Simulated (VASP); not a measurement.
# CsGeI3 (P1) in VASP: single point with r2SCAN

Aim: the single point of CsGeI3 with r2SCAN.

Everything below comes from runs of VASP 6.6.1. Logs are shortened: lines on timing, memory, paths and dates and some standing lists are left out, and cuts for length are marked.

## (1) The cell of the first run

The typed cell holds 5 atoms: a = 6.061 Å, b = 5.981 Å, c = 5.756 Å, α = 85.07°, β = 84.73°, γ = 86.94°.

## (2) Single point, r2SCAN, collinear spin

File POSCAR:

```
CsGeI3
1.0
    4.1704100000      2.3159840000      3.7381320000
   -4.1135130000      2.2997200000      3.6819940000
    0.0143630000     -4.4784740000      3.6164330000
I Cs Ge
3 1 1
Direct
    0.5101200000      0.9940700000      0.5114710000
    0.5158890000      0.5154990000      0.9886780000
    0.9883540000      0.4914470000      0.5187400000
    0.0059880000      0.0018360000      0.0187270000
    0.5450960000      0.5589580000      0.5288360000
```

File INCAR.step1:

```
ALGO = Normal
EDIFF = 1E-4
ENCUT = 520
GGA = PE
ISMEAR = -1
ISPIN = 2
LASPH = True
LCHARG = False
LREAL = False
LWAVE = True
MAGMOM = 0.2 0.2 0.2 0.2 0.2
NBANDS = 34
NELECT = 45.0
NELM = 150
PREC = Accurate
SIGMA = 0.0296
```

File INCAR.step2:

```
ALGO = Normal
EDIFF = 1E-6
ENCUT = 520
ISIF = 2
ISMEAR = -1
ISPIN = 2
ISTART = 1
LASPH = True
LCHARG = False
LMIXTAU = True
LORBIT = 11
LREAL = False
LWAVE = False
MAGMOM = 0.2 0.2 0.2 0.2 0.2
METAGGA = R2SCAN
NBANDS = 34
NELECT = 45.0
NELM = 150
PREC = Accurate
SIGMA = 0.0296
```

File KPOINTS:

```
Automatic mesh
0
Gamma
  3 3 3
  0.5 0.5 0.5
```

Potentials or basis: VASP PAW PBE potentials, release 64 (I, Cs_sv, Ge_d).

Launch:

```
$ cat potpaw_PBE.64/I/POTCAR potpaw_PBE.64/Cs_sv/POTCAR potpaw_PBE.64/Ge_d/POTCAR > POTCAR
$ cp INCAR.step1 INCAR
$ mpirun -np 1 vasp_std > vasp.out
$ cp INCAR.step2 INCAR
$ mpirun -np 1 vasp_std > vasp.out
```

OUTCAR:

```text
EDIFF = 1E-6
   ENCUT = 520
   ISIF = 2
   ISMEAR = -1
   ISPIN = 2
   ISTART = 1
   LASPH = True
   LORBIT = 11
   LREAL = False
   METAGGA = R2SCAN
   NELECT = 45.0
   NELM = 150
   PREC = Accurate

 ion  position               nearest neighbor table
   1  0.510  0.994  0.511-   5 2.59
   2  0.516  0.515  0.989-   5 2.63   5 3.16
   3  0.988  0.491  0.519-   5 2.69
   4  0.006  0.002  0.019-
   5  0.545  0.559  0.529-   1 2.59   2 2.63   3 2.69   2 3.16

  LATTYP: Found a triclinic cell.
 ALAT       =     6.0605059447
 B/A-ratio  =     1.3669038947
 C/A-ratio  =     0.9498128379
 COS(alpha) =     0.0052250502
 COS(beta)  =     0.0919135260
 COS(gamma) =     0.6930419459

  Lattice vectors:

 A1 = (  -4.1704100000,  -2.3159840000,  -3.7381320000)
 A2 = (  -8.2839230000,  -0.0162640000,  -0.0561380000)
 A3 = (  -0.0143630000,   4.4784740000,  -3.6164330000)

Analysis of symmetry for initial positions (statically):
=====================================================================
 Subroutine PRICEL returns:
 Original cell was already a primitive cell.

 Routine SETGRP: Setting up the symmetry group for a
 triclinic supercell.

 Subroutine GETGRP returns: Found  1 space group operations
 (whereof  1 operations were pure point group operations)
 out of a pool of  2 trial point group operations.

The static configuration has the point symmetry C_1 .

Analysis of symmetry for dynamics (positions and initial velocities):
=====================================================================
 Subroutine PRICEL returns:
 Original cell was already a primitive cell.

 Routine SETGRP: Setting up the symmetry group for a
 triclinic supercell.

 Subroutine GETGRP returns: Found  1 space group operations
 (whereof  1 operations were pure point group operations)
 out of a pool of  2 trial point group operations.

The dynamic configuration has the point symmetry C_1 .

Analysis of structural, dynamic, and magnetic symmetry:
=====================================================================
 Subroutine PRICEL returns:
 Original cell was already a primitive cell.

 Routine SETGRP: Setting up the symmetry group for a
 triclinic supercell.

 Subroutine GETGRP returns: Found  1 space group operations
 (whereof  1 operations were pure point group operations)
 out of a pool of  2 trial point group operations.

The overall configuration has the point symmetry C_1 .

 Subroutine INISYM returns: Found  1 space group operations
 (whereof  1 operations are pure point group operations),
 and found     1 'primitive' translations

----------------------------------------------------------------------------------------

                                     Primitive cell

  volume of cell :     206.7703

  direct lattice vectors                    reciprocal lattice vectors
     4.170410000  2.315984000  3.738132000     0.119971305  0.072201528  0.088935567
    -4.113513000  2.299720000  3.681994000    -0.121471667  0.072681234  0.090488532
     0.014363000 -4.478474000  3.616433000    -0.000334757 -0.148630076  0.092458198

  length of vectors
     6.060505945  5.980533513  5.756346351     0.165878599  0.168006256  0.175041509

  position of ions in fractional coordinates (direct lattice)
     0.510120000  0.994070000  0.511471000
     0.515889000  0.515499000  0.988678000
     0.988354000  0.491447000  0.518740000
     0.005988000  0.001836000  0.018727000
     0.545096000  0.558958000  0.528836000

  ion indices of the primitive-cell ions
   primitive index   ion index
                 1           1
                 2           2
                 3           3
                 4           4
                 5           5

[... 26 lines left out ...]
 Following reciprocal coordinates:
            Coordinates               Weight
  0.166667  0.166667  0.166667      2.000000
  0.500000  0.166667  0.166667      2.000000
 -0.166667  0.166667  0.166667      2.000000
  0.166667  0.500000  0.166667      2.000000
  0.500000  0.500000  0.166667      2.000000
 -0.166667  0.500000  0.166667      2.000000
  0.166667 -0.166667  0.166667      2.000000
  0.500000 -0.166667  0.166667      2.000000
 -0.166667 -0.166667  0.166667      2.000000
  0.166667  0.166667  0.500000      2.000000
  0.500000  0.166667  0.500000      2.000000
 -0.166667  0.166667  0.500000      2.000000
  0.166667  0.500000  0.500000      2.000000
  0.500000  0.500000  0.500000      1.000000
   k-points           NKPTS =     14   k-points in BZ     NKDIM =     14   number of bands    NBANDS=     34
   number of dos      NEDOS =    301   number of ions     NIONS =      5
   total plane-waves  NPLWV = 110592
   dimension x,y,z NGX =    48 NGY =   48 NGZ =   48
   dimension x,y,z NGXF=    96 NGYF=   96 NGZF=   96
   ions per type =               3   1   1
   NGX,Y,Z   is equivalent  to a cutoff of  13.17, 13.34, 13.86 a.u.
   NGXF,Y,Z  is equivalent  to a cutoff of  26.33, 26.69, 27.73 a.u.
 SYSTEM =  unknown system
   PREC   = accura    normal or accurate (medium, high low for compatibility)
   ISTART =      1    job   : 0-new  1-cont  2-samecut
   ICHARG =      0    charge: 1-file 2-atom 10-const
   ISPIN  =      2    spin polarized calculation?
   LNONCOLLINEAR =      F non collinear calculations
   LSORBIT =      F    spin-orbit coupling
   LASPH  =      T    aspherical Exc in radial PAW
   ENCUT  =  520.0 eV  38.22 Ry    6.18 a.u.  11.27 11.12 10.70*2*pi/ulx,y,z
   NELM   =    150;   NELMIN=  2; NELMDL=  0     # of ELM steps
   EDIFF  = 0.1E-05   stopping-criterion for ELM
   LREAL  =      F    real-space projection
   EDIFFG = 0.1E-04   stopping-criterion for IOM
   NSW    =      0    number of steps for IOM
   IBRION =     -1    ionic relax: 0-MD 1-quasi-New 2-CG
   NFREE  =      0    steps in history (QN), initial steepest desc. (CG)
   ISIF   =      2    stress and relaxation
   ISYM   =      2    0-nonsym 1-usesym 2-fastsym
   POTIM  = 0.5000    time-step for ionic-motion
   TEBEG  =    0.0;   TEEND  =   0.0 temperature during run
   PSTRESS=    0.0 pullay stress
   NELECT =      45.0000    total number of electrons
   NUPDOWN=      -1.0000    fix difference up-down
   EMIN   =  10.00;   EMAX   =-10.00  energy-range for DOS
   EFERMI =   0.00;   METHOD = LEGACY
   ISMEAR =    -1;   SIGMA  =   0.03  broadening in eV -4-tet -1-fermi 0-gaus
   EFERMI_NEDOS =   21; number of points for ismear=-14 and -15
   IALGO  =     38    algorithm
   IMIX   =      4    mixing-type and parameters
     AMIX     =   0.40;   BMIX     =  1.00
     AMIX_MAG =   1.60;   BMIX_MAG =  1.00
  volume/ion in A,a.u.               =      41.35       279.07
  Fermi-wavevector in a.u.,A,eV,Ry     =   0.984728  1.860866 13.193425  0.969689
  Thomas-Fermi vector in A             =   2.115982
   LORBIT       =     11    0 simple, 1 ext, 2 COOP (PROOUT), +10 PAW based schemes
   METAGGA = R2SCAN    functional components
   LHFCALC =     F    Hartree Fock is set to
   AEXX    =    0.0000 exact exchange contribution
   IVDW    =     0    specifies the selected vdW correction
   LEPSILON=     F    determine dielectric tensor
   LRPA    =     F    only Hartree local field effects (RPA)
 spin polarized calculation
  energy-cutoff  :      520.00
  volume of cell :      206.77
 maximum number of plane-waves:      5574
 NGX is ok and might be reduce to    48
   NGX = 23   NGY = 23   NGZ = 21

 number of electron      45.0000002 magnetization       0.6540345

 Free energy of the ion-electron system (eV)
  ---------------------------------------------------
  ext. energy  EPLUGINS =         0.00000000
  ---------------------------------------------------
  free energy    TOTEN  =      -112.15068145 eV

  energy without entropy =     -112.14396908  energy(sigma->0) =     -112.14732526

 E-fermi :   5.1532     XC(G=0):  -8.5709

 val. band max:        5.1519936503   @ k =   0.5000   0.5000   0.1667
 cond. band min:       5.1677919926   @ k =   0.1667   0.5000   0.1667
 fundamental gap:      0.0157983422
 Fermi energy:         5.1532130425

 spin component 1

 k-point     1 :       0.1667    0.1667    0.1667
  band No.  band energies     occupation
      1     -21.1069      1.00000
      2     -21.0821      1.00000
      3     -21.0646      1.00000
      4     -21.0242      1.00000
      5     -21.0089      1.00000
      6     -20.3683      1.00000
[... 507 lines left out ...]
     33      10.3569      0.00000
     34      10.5238      0.00000
 Fermi energy:         5.1532130425

 spin component 2

 k-point     1 :       0.1667    0.1667    0.1667
  band No.  band energies     occupation
      1     -21.0671      1.00000
      2     -21.0291      1.00000
      3     -21.0192      1.00000
      4     -20.9771      1.00000
      5     -20.9573      1.00000
      6     -20.3661      1.00000
[... 507 lines left out ...]
     33      10.3830      0.00000
     34      10.5542      0.00000

------------------------ aborting loop because EDIFF is reached ----------------------------------------

  FORCE on cell =-STRESS in cart. coord.  units (eV):
  Direction    XX          YY          ZZ          XY          YZ          ZX
  --------------------------------------------------------------------------------------
  -------------------------------------------------------------------------------------
  Total       12.6563217     14.5913236     11.1733861     -0.0098744     -1.5800398      0.0180906
  in kB       98.0686091    113.0621397     86.5779536     -0.0765129    -12.2430757      0.1401768
  external PRESSURE =      99.2362342 kB  Pullay stress =       0.0000000 kB

 VOLUME and BASIS-vectors are now :
 -----------------------------------------------------------------------------
  energy-cutoff  :      520.00
  volume of cell :      206.77
      direct lattice vectors                 reciprocal lattice vectors
     4.170410000  2.315984000  3.738132000     0.119971305  0.072201528  0.088935567
    -4.113513000  2.299720000  3.681994000    -0.121471667  0.072681234  0.090488532
     0.014363000 -4.478474000  3.616433000    -0.000334757 -0.148630076  0.092458198

 POSITION                                       TOTAL-FORCE (eV/Angst)
 -----------------------------------------------------------------------------------
     -1.95436      1.17690      7.41676        -1.291727      0.758293      0.931849
      0.04516     -2.04747      7.40201        -0.083246     -1.352027      0.961084
      2.10772      1.09604      7.38009         0.964215      0.790753      0.933980
      0.01769     -0.06578      0.09687        -0.008704      0.027091      0.011638
     -0.01841      0.17950      6.00822         0.419462     -0.224110     -2.838551
 -----------------------------------------------------------------------------------
    total drift:                                0.161080     -0.093205     -0.009747

  FREE ENERGIE OF THE ION-ELECTRON SYSTEM (eV)
  ---------------------------------------------------
  free  energy   TOTEN  =      -112.1506814495 eV

  energy  without entropy=     -112.1439690754  energy(sigma->0) =     -112.14732526

 total charge

# of ion       s       p       d       tot
------------------------------------------
    1        1.518   2.873   0.036   4.427
    2        1.521   2.858   0.041   4.420
    3        1.519   2.852   0.033   4.404
    4        1.846   4.730   0.026   6.603
    5        1.322   1.003  10.034  12.359
--------------------------------------------------
tot          7.727  14.316  10.170  32.213

 magnetization (x)

# of ion       s       p       d       tot
------------------------------------------
    1        0.005   0.003   0.009   0.017
    2        0.013  -0.004   0.017   0.027
    3        0.007  -0.001   0.011   0.017
    4        0.001  -0.000   0.001   0.002
    5        0.009   0.258   0.004   0.270
--------------------------------------------------
tot          0.035   0.255   0.043   0.333
```

It took 13 min on 1 thread of Intel Xeon 6975P-C (Granite Rapids), shared host; peak memory 0.56 GiB.

Results:

* Free energy: -112.1507 eV
* Largest force: 2.878 eV/Å
* Net moment: 0.65 μB per cell
* Site moments: I +0.02, +0.03 (each value once); Cs +0.00; Ge +0.27 μB
* Valence electrons inside the program's atomic spheres: I 4.43, 4.42, 4.40; Cs 6.60; Ge 12.36

Forces on the atoms (eV/Å):
```
I   -1.292  0.758  0.932
I   -0.083 -1.352  0.961
I    0.964  0.791  0.934
Cs  -0.009  0.027  0.012
Ge   0.419 -0.224 -2.839
```

Levels at points of the mesh, in eV from the Fermi level:
Spin up:
| k point | band 20 | band 21 | band 22 | band 23 | band 24 | band 25 | band 26 | band 27 |
| --- | --- | --- | --- | --- | --- | --- | --- | --- |
| (0.50, 0.50, 0.50) | -3.63 | -3.52 | -1.63 | -0.82 | -0.60 | -0.34 | 1.15 | 2.04 |
Spin down:
```tsv
k point	band 19	band 20	band 21	band 22	band 23	band 24	band 25	band 26
(0.50, 0.50, 0.50)	-3.96	-3.60	-3.48	-1.51	-0.39	0.02	0.16	1.19
```

Caveat: the k points lie up to 0.37 Å⁻¹ apart; the cell carries a net charge on a neutralising background, which shifts energy and pressure; the cell is charged against a uniform background, so pressure and absolute levels hang on convention; a moment this small can come from the mesh or the smearing; the PAW data sets were made with another functional, which shifts forces and pressure a little; spin-orbit coupling is left out, which moves the levels of the heavy elements.
